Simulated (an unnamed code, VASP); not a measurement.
**SnSe: VASP beside the unnamed code**

Wanted: the spread between two codes on one cell, functional and k mesh. The cell is generated by rule, not measured, and may not be a known phase. The cell is taken from a series of runs on this material, whose earlier steps may have relaxed or scaled it; both programs get it as it stands.

Method: plane waves, with VASP 6.6.1 beside it; zone-centre phonons at PBEsol, in the unnamed code.

The structure was built from a prototype and need not be the compound's stable phase.

### 1. The starting structure

Symmetry: P-6m2, No. 187, hexagonal system. Conventional cell: a = 3.935 Å, b = 3.935 Å, c = 3.887 Å, α = 90.00°, β = 90.00°, γ = 120.00°. Nearest to Sn lie 6 Se at 2.99 Å. Nearest to Se lie 6 Sn at 2.99 Å. Farther neighbours and most contacts between anions are not listed. That group holds within 0.01 Å; judged at 0.001 Å it is Amm2 (No. 38).

### 2. VASP: zone-centre phonons, PBEsol

Second derivatives magnify differences that forces hide, and they need a tight electronic threshold.

Lines of VASP's logs that name or quote its potential files are left out.

INCAR reads:

```
SYSTEM = SnSe
PREC = Accurate
ENCUT = 500
EDIFF = 1E-08
NELM = 120
ISMEAR = 1
SIGMA = 0.15
LREAL = .FALSE.
ALGO = Normal
GGA = PS
NBANDS = 16
LORBIT = 11
LWAVE = .FALSE.
LCHARG = .FALSE.
ISIF = 2
IBRION = 8
LASPH = .TRUE.
GGA_COMPAT = .FALSE.
KPAR = 2
```

POSCAR reads:

```
SnSe
1.0
    3.8870262864      0.0000000000      0.0000000000
    0.0000000000      1.9671712304      3.4089771375
    0.0000000000     -1.9671712304      3.4089771375
Sn Se
1 1
Direct
    0.0000000000      0.9583384328      0.9583384328
    0.5000000000      0.2916615672      0.2916615672
```

KPOINTS reads:

```
Automatic mesh
0
Gamma
10 12 12
0 0 0
```

PAW data sets: Sn_d and Se (PBE family, release 64).

The run is started by

```
$ mpirun -np 2 vasp_std
```

Numbers of over 12 decimals in the logs are rounded to 6 here.

Log:

```text
[banner, memory and clock lines left out]
running    2 mpi-ranks, on    1 nodes
 distrk:  each k-point on    1 cores,    2 groups
 distr:  one band on    1 cores,    1 groups

 POSCAR found type information on POSCAR SnSe
 POSCAR found :  2 types and       2 ions
|                                                                             |
|               ----> ADVICE to this user running VASP <----                  |
|                                                                             |
|     You enforced a specific xc type in the INCAR file but a different       |
|     [... a line on the potential file left out ...]
|     I HOPE YOU KNOW WHAT YOU ARE DOING!                                     |
|                                                                             |

 LDA part: xc-table for (Slater+PW92), standard interpolation
 POSCAR, INCAR and KPOINTS ok, starting setup
 FFT: planning ... GRIDC
 FFT: planning ... GRID_SOFT
 FFT: planning ... GRID
 WAVECAR not read
 entering main loop
       N       E                     dE             d eps       ncg     rms          rms(c)
DAV:   1     0.124533231396E+03    0.12453E+03   -0.91648E+03  8296   0.159E+03
DAV:   2     0.185763911647E+01   -0.12268E+03   -0.11965E+03  8920   0.357E+02
DAV:   3    -0.869529770055E+01   -0.10553E+02   -0.10449E+02 10480   0.899E+01
DAV:   4    -0.892304807602E+01   -0.22775E+00   -0.22769E+00  9984   0.149E+01
DAV:   5    -0.892997965315E+01   -0.69316E-02   -0.69315E-02 12336   0.243E+00    0.322E+00
DAV:   6    -0.873784701789E+01    0.19213E+00   -0.46732E-01 12608   0.478E+00    0.191E+00
DAV:   7    -0.873146068286E+01    0.63863E-02   -0.58390E-02 10768   0.130E+00    0.916E-01
DAV:   8    -0.873000170262E+01    0.14590E-02   -0.52872E-03 10432   0.639E-01    0.631E-02
DAV:   9    -0.872993019340E+01    0.71509E-04   -0.56470E-04 11544   0.193E-01    0.407E-02
DAV:  10    -0.872994821919E+01   -0.18026E-04   -0.60128E-05  9504   0.504E-02    0.912E-03
DAV:  11    -0.872994891235E+01   -0.69316E-06   -0.45005E-06 12504   0.192E-02    0.196E-03
DAV:  12    -0.872994895335E+01   -0.41000E-07   -0.34056E-07 10752   0.709E-03    0.765E-04
DAV:  13    -0.872994890620E+01    0.47143E-07   -0.19162E-08 10072   0.110E-03    0.352E-04
DAV:  14    -0.872994887568E+01    0.30523E-07   -0.87226E-09  6160   0.141E-03    0.628E-05
DAV:  15    -0.872994887844E+01   -0.27576E-08   -0.99060E-10  5200   0.408E-04
   1 F= -.87299489E+01 E0= -.87302083E+01  d E =0.778345E-03
 Linear response reoptimize wavefunctions to high precision
DAV:   1    -0.872994888076E+01   -0.23233E-08   -0.31554E-10  6344   0.238E-04
DAV:   2    -0.872994888074E+01    0.21828E-10   -0.94798E-11  5000   0.102E-04
 Linear response DOF=           6
 Linear response progress:
  Degree of freedom:   1/  6
       N       E                     dE             d eps       ncg     rms          rms(c)
RMM:   1    -0.215086229390E+00   -0.21509E+00    0.31592E-01 15360   0.102E+01
RMM:   2    -0.220349763094E+00   -0.52635E-02   -0.11377E-02 22797   0.906E-01    0.694E-02
RMM:   3    -0.220125722229E+00    0.22404E-03   -0.98967E-04 24436   0.242E-01    0.361E-02
RMM:   4    -0.219744882060E+00    0.38084E-03   -0.78996E-05 24431   0.748E-02    0.799E-03
RMM:   5    -0.219726368510E+00    0.18514E-04   -0.68658E-06 25305   0.217E-02    0.405E-03
RMM:   6    -0.219722306183E+00    0.40623E-05   -0.68882E-07 24727   0.679E-03    0.917E-04
RMM:   7    -0.219724489776E+00   -0.21836E-05   -0.11218E-07 25320   0.250E-03    0.538E-04
RMM:   8    -0.219722081552E+00    0.24082E-05    0.25307E-09 24777   0.986E-04    0.129E-04
RMM:   9    -0.219722178932E+00   -0.97380E-07    0.33206E-08 26201   0.375E-04    0.174E-05
RMM:  10    -0.219722346551E+00   -0.16762E-06   -0.26735E-08 27098   0.151E-04    0.391E-06
RMM:  11    -0.219722311735E+00    0.34817E-07    0.88639E-09 26085   0.747E-05    0.238E-06
RMM:  12    -0.219722297627E+00    0.14108E-07    0.67331E-09 27457   0.406E-05    0.110E-06
RMM:  13    -0.219722287241E+00    0.10386E-07    0.11664E-08 23573   0.254E-05    0.523E-07
RMM:  14    -0.219722277525E+00    0.97155E-08   -0.19094E-09 22046   0.184E-05    0.179E-07
 first order change of Fermi-energy   0.32211E-03
 force on displaced ion       1 direction 1 :   0.841   0.000   0.000
 Linear response progress:
  Degree of freedom:   2/  6
       N       E                     dE             d eps       ncg     rms          rms(c)
RMM:   1    -0.212388363521E+00   -0.21239E+00    0.38435E-01 16973   0.111E+01
RMM:   2    -0.217491740046E+00   -0.51034E-02   -0.11700E-02 25561   0.909E-01    0.489E-02
RMM:   3    -0.217386771626E+00    0.10497E-03   -0.10128E-03 27111   0.245E-01    0.212E-02
RMM:   4    -0.217161685197E+00    0.22509E-03   -0.65018E-05 27636   0.694E-02    0.895E-03
RMM:   5    -0.217121252662E+00    0.40433E-04   -0.62288E-06 27985   0.210E-02    0.453E-03
RMM:   6    -0.217110409285E+00    0.10843E-04   -0.67127E-07 27804   0.696E-03    0.108E-03
RMM:   7    -0.217117048888E+00   -0.66396E-05   -0.88297E-08 29293   0.247E-03    0.351E-04
RMM:   8    -0.217115452224E+00    0.15967E-05   -0.17025E-08 28068   0.866E-04    0.912E-05
RMM:   9    -0.217115621467E+00   -0.16924E-06    0.18163E-08 29756   0.330E-04    0.185E-05
RMM:  10    -0.217115784440E+00   -0.16297E-06    0.36683E-08 30328   0.129E-04    0.117E-05
RMM:  11    -0.217115862434E+00   -0.77994E-07    0.16105E-08 30138   0.587E-05    0.153E-06
RMM:  12    -0.217115857909E+00    0.45252E-08    0.11608E-08 30208   0.305E-05    0.621E-07
 first order change of Fermi-energy   0.62720E-04
 force on displaced ion       1 direction 2 :   0.000  -1.906   0.005
 Linear response progress:
  Degree of freedom:   3/  6
       N       E                     dE             d eps       ncg     rms          rms(c)
RMM:   1    -0.212375685210E+00   -0.21238E+00    0.38460E-01  9857   0.111E+01
RMM:   2    -0.217498683683E+00   -0.51230E-02   -0.11730E-02 14849   0.909E-01    0.490E-02
RMM:   3    -0.217393779043E+00    0.10490E-03   -0.10155E-03 15732   0.244E-01    0.212E-02
RMM:   4    -0.217170180140E+00    0.22360E-03   -0.64769E-05 16072   0.687E-02    0.901E-03
RMM:   5    -0.217128511763E+00    0.41668E-04   -0.61407E-06 16281   0.206E-02    0.450E-03
RMM:   6    -0.217117602733E+00    0.10909E-04   -0.68520E-07 16172   0.677E-03    0.109E-03
RMM:   7    -0.217124381688E+00   -0.67790E-05   -0.77449E-08 17016   0.236E-03    0.351E-04
RMM:   8    -0.217123030322E+00    0.13514E-05   -0.68479E-09 16341   0.828E-04    0.893E-05
RMM:   9    -0.217123086360E+00   -0.56039E-07   -0.13475E-10 17159   0.330E-04    0.173E-05
RMM:  10    -0.217123230442E+00   -0.14408E-06    0.14793E-08 17542   0.132E-04    0.875E-06
RMM:  11    -0.217123296081E+00   -0.65640E-07    0.47513E-09 17617   0.641E-05    0.185E-06
RMM:  12    -0.217123308924E+00   -0.12843E-07    0.20355E-09 17558   0.342E-05    0.733E-07
RMM:  13    -0.217123304744E+00    0.41806E-08    0.10528E-09 14758   0.218E-05    0.243E-07
 first order change of Fermi-energy  -0.21266E-02
 force on displaced ion       1 direction 3 :   0.000   0.000  -1.919
 Linear response progress:
  Degree of freedom:   4/  6
       N       E                     dE             d eps       ncg     rms          rms(c)
RMM:   1    -0.846475851823E-01   -0.84648E-01    0.94017E-02 26792   0.128E+00
RMM:   2    -0.842183703696E-01    0.42921E-03   -0.21563E-03 21644   0.268E-01    0.787E-02
RMM:   3    -0.845013498343E-01   -0.28298E-03   -0.19878E-04 24471   0.791E-02    0.406E-02
RMM:   4    -0.848625724967E-01   -0.36122E-03   -0.38633E-05 24104   0.381E-02    0.811E-03
RMM:   5    -0.849036820108E-01   -0.41110E-04   -0.27361E-06 24805   0.114E-02    0.457E-03
RMM:   6    -0.848868696110E-01    0.16812E-04   -0.32930E-07 24368   0.293E-03    0.204E-03
RMM:   7    -0.848844334672E-01    0.24361E-05   -0.27738E-08 24705   0.101E-03    0.399E-04
RMM:   8    -0.848834744885E-01    0.95898E-06    0.34537E-08 25791   0.280E-04    0.114E-04
RMM:   9    -0.848832054882E-01    0.26900E-06    0.22658E-07 25610   0.876E-05    0.872E-06
RMM:  10    -0.848831626917E-01    0.42796E-07    0.26687E-07 26843   0.271E-05    0.311E-06
RMM:  11    -0.848831541167E-01    0.85750E-08   -0.18184E-08 24246   0.114E-05    0.617E-07
 first order change of Fermi-energy  -0.54992E-04
 force on displaced ion       2 direction 1 :   0.830   0.000  -0.000
 Linear response progress:
  Degree of freedom:   5/  6
       N       E                     dE             d eps       ncg     rms          rms(c)
RMM:   1    -0.814555484303E-01   -0.81456E-01    0.81975E-02 29835   0.128E+00
RMM:   2    -0.811418417868E-01    0.31371E-03   -0.18820E-03 24428   0.257E-01    0.612E-02
RMM:   3    -0.813256014652E-01   -0.18376E-03   -0.30561E-04 27535   0.902E-02    0.278E-02
RMM:   4    -0.815328198060E-01   -0.20722E-03   -0.33834E-05 27154   0.381E-02    0.626E-03
RMM:   5    -0.815675092240E-01   -0.34689E-04   -0.14095E-06 27440   0.884E-03    0.327E-03
RMM:   6    -0.815622998077E-01    0.52094E-05   -0.24974E-07 27793   0.270E-03    0.947E-04
RMM:   7    -0.815615071783E-01    0.79263E-06   -0.25580E-08 27783   0.816E-04    0.245E-04
RMM:   8    -0.815613531692E-01    0.15401E-06    0.13086E-07 28527   0.259E-04    0.453E-05
RMM:   9    -0.815611917909E-01    0.16138E-06    0.27466E-07 29753   0.716E-05    0.742E-06
RMM:  10    -0.815611250807E-01    0.66710E-07    0.11080E-07 28910   0.224E-05    0.138E-06
RMM:  11    -0.815611279627E-01   -0.28820E-08   -0.99949E-09 27469   0.106E-05    0.112E-06
 first order change of Fermi-energy   0.15491E-03
 force on displaced ion       2 direction 2 :   0.000  -1.902   0.002
 Linear response progress:
  Degree of freedom:   6/  6
       N       E                     dE             d eps       ncg     rms          rms(c)
RMM:   1    -0.814866394301E-01   -0.81487E-01    0.81751E-02 17319   0.128E+00
RMM:   2    -0.811502132572E-01    0.33643E-03   -0.19117E-03 14323   0.257E-01    0.614E-02
RMM:   3    -0.813336198920E-01   -0.18341E-03   -0.30856E-04 15987   0.910E-02    0.278E-02
RMM:   4    -0.815407477303E-01   -0.20713E-03   -0.35218E-05 15814   0.386E-02    0.630E-03
RMM:   5    -0.815757533330E-01   -0.35006E-04   -0.10247E-06 15939   0.881E-03    0.329E-03
RMM:   6    -0.815704222820E-01    0.53311E-05   -0.21012E-07 16158   0.274E-03    0.950E-04
RMM:   7    -0.815696989727E-01    0.72331E-06   -0.55489E-10 16172   0.821E-04    0.254E-04
RMM:   8    -0.815694893644E-01    0.20961E-06    0.17913E-07 16545   0.261E-04    0.441E-05
RMM:   9    -0.815693452895E-01    0.14407E-06    0.31351E-07 17348   0.725E-05    0.823E-06
RMM:  10    -0.815692644184E-01    0.80871E-07    0.11660E-07 16720   0.230E-05    0.137E-06
RMM:  11    -0.815692708749E-01   -0.64565E-08   -0.40087E-09 15994   0.107E-05    0.109E-06
 first order change of Fermi-energy   0.30003E-02
 force on displaced ion       2 direction 3 :   0.000   0.000  -1.903
 Linear response finished
```

Hardware: 2 MPI ranks of AMD EPYC 7R43 (Zen 3), shared host.

Parts of OUTCAR (step 2):

```text
ion  position               nearest neighbor table
   1  0.000  0.958  0.958-   2 2.99   2 2.99   2 2.99   2 2.99   2 2.99   2 2.99
   2  0.500  0.292  0.292-   1 2.99   1 2.99   1 2.99   1 2.99   1 2.99   1 2.99

  LATTYP: Found a base centered orthorhombic cell.
 ALAT       =     3.9343424608
 B/A-ratio  =     1.7329336078
 C/A-ratio  =     0.9879735496

 Subroutine GETGRP returns: Found  4 space group operations
 (whereof  4 operations were pure point group operations)

The static configuration has the point symmetry C_2v.

 Found    258 irreducible k-points:

   k-points           NKPTS =    258   k-points in BZ     NKDIM =    258   number of bands    NBANDS=     16

   dimension x,y,z NGX =    28 NGY =   30 NGZ =   30
   dimension x,y,z NGXF=    56 NGYF=   60 NGZF=   60

   ENCUT  =  500.0 eV  36.75 Ry    6.06 a.u.   7.09  7.18  7.18*2*pi/ulx,y,z

   NELECT =      20.0000    total number of electrons

 k-points in reciprocal lattice and weights: Automatic mesh
   0.00000000  0.00000000  0.00000000       0.001
   0.10000000  0.00000000  0.00000000       0.001
   0.20000000  0.00000000  0.00000000       0.001
   0.30000000  0.00000000  0.00000000       0.001
   0.40000000  0.00000000  0.00000000       0.001
   0.50000000  0.00000000  0.00000000       0.001
   0.00000000  0.08333333  0.00000000       0.003
   0.10000000  0.08333333  0.00000000       0.006
   0.20000000  0.08333333  0.00000000       0.006
[...]
0.40000000  0.50000000  0.50000000       0.001
   0.50000000  0.50000000  0.50000000       0.001

 average (electrostatic) potential at core
       1-101.0638       2 -52.3403

  Total        0.0198214      0.0090522      0.0057713      0.0000000      0.0000000      0.0000000
  in kB        0.6091610      0.2781969      0.1773674      0.0000000      0.0000000      0.0000000
  external PRESSURE =       0.3549085 kB  Pullay stress =       0.0000000 kB

  energy-cutoff  :      500.00
  volume of cell :       52.13
      direct lattice vectors                 reciprocal lattice vectors
     3.887026286  0.000000000  0.000000000     0.257266076  0.000000000  0.000000000
     0.000000000  1.967171230  3.408977137     0.000000000  0.254172078  0.146671562
     0.000000000 -1.967171230  3.408977137     0.000000000 -0.254172078  0.146671562

 POSITION                                       TOTAL-FORCE (eV/Angst)
 -----------------------------------------------------------------------------------
      0.00000      0.00000      6.53391         0.000000      0.000000      0.000094
      1.94351      0.00000      1.98854         0.000000      0.000000     -0.000094
 -----------------------------------------------------------------------------------
    total drift:                               -0.000000      0.000000     -0.000013

 Eigenvectors and eigenvalues of the dynamical matrix
 ----------------------------------------------------

   1 f  =    3.136966 THz    19.710136 2PiTHz  104.637906 cm-1    12.973441 meV
             X         Y         Z           dx          dy          dz
      0.000000  0.000000  6.533908     0.000000   -0.000000   -0.633634
      1.943513  0.000000  1.988535     0.000000    0.000000    0.773633

   2 f  =    3.132280 THz    19.680695 2PiTHz  104.481613 cm-1    12.954063 meV
             X         Y         Z           dx          dy          dz
      0.000000  0.000000  6.533908     0.000000   -0.632502    0.000000
      1.943513  0.000000  1.988535     0.000000    0.774559   -0.000000

   3 f  =    0.006346 THz     0.039872 2PiTHz    0.211674 cm-1     0.026244 meV
             X         Y         Z           dx          dy          dz
      0.000000  0.000000  6.533908    -0.773012    0.000000    0.000000
      1.943513  0.000000  1.988535    -0.634391    0.000000    0.000000

   4 f/i=    0.001936 THz     0.012162 2PiTHz    0.064567 cm-1     0.008005 meV
             X         Y         Z           dx          dy          dz
      0.000000  0.000000  6.533908     0.000000   -0.774559    0.000000
      1.943513  0.000000  1.988535     0.000000   -0.632502    0.000000

   5 f/i=    0.006525 THz     0.040996 2PiTHz    0.217640 cm-1     0.026984 meV
             X         Y         Z           dx          dy          dz
      0.000000  0.000000  6.533908     0.000000    0.000000    0.773633
      1.943513  0.000000  1.988535     0.000000    0.000000    0.633634

   6 f/i=    2.074102 THz    13.031969 2PiTHz   69.184606 cm-1     8.577794 meV
             X         Y         Z           dx          dy          dz
      0.000000  0.000000  6.533908    -0.634391    0.000000    0.000000
      1.943513  0.000000  1.988535     0.773012    0.000000    0.000000

 ELASTIC MODULI CONTR FROM IONIC RELAXATION (kBar)
 Direction    XX          YY          ZZ          XY          YZ          ZX
 --------------------------------------------------------------------------------
 XX          -0.0009     -0.0557      0.0518      0.0000      0.0000      0.0000
 YY          -0.0557     -3.4124      3.1699      0.0000      0.0000      0.0000
 ZZ           0.0518      3.1699     -2.9445      0.0000      0.0000      0.0000
 XY           0.0000      0.0000      0.0000      0.0000      0.0000      0.0000
 YZ           0.0000      0.0000      0.0000      0.0000     -8.1433      0.0000
 ZX           0.0000      0.0000      0.0000      0.0000      0.0000      0.0000
 --------------------------------------------------------------------------------
```

Energies printed during the response cycles are not total energies of the cell. The PAW data sets were made with PBE, which is usual practice but a small mismatch for other functionals.

(Continued in part 2 of 2.)

[Lines on the potential files, build, host, timing and source positions are cut from VASP's logs without a mark.]

[Logs are printed without paths, hosts, clocks, repeated set-up lines and the standing remarks that a program may print on its own settings, such as how far it seeks lower states.]

[Hosts, paths, dates, database ids (printed as entryN), source tags and the programs' standing remarks are cut or masked in the printed files.]
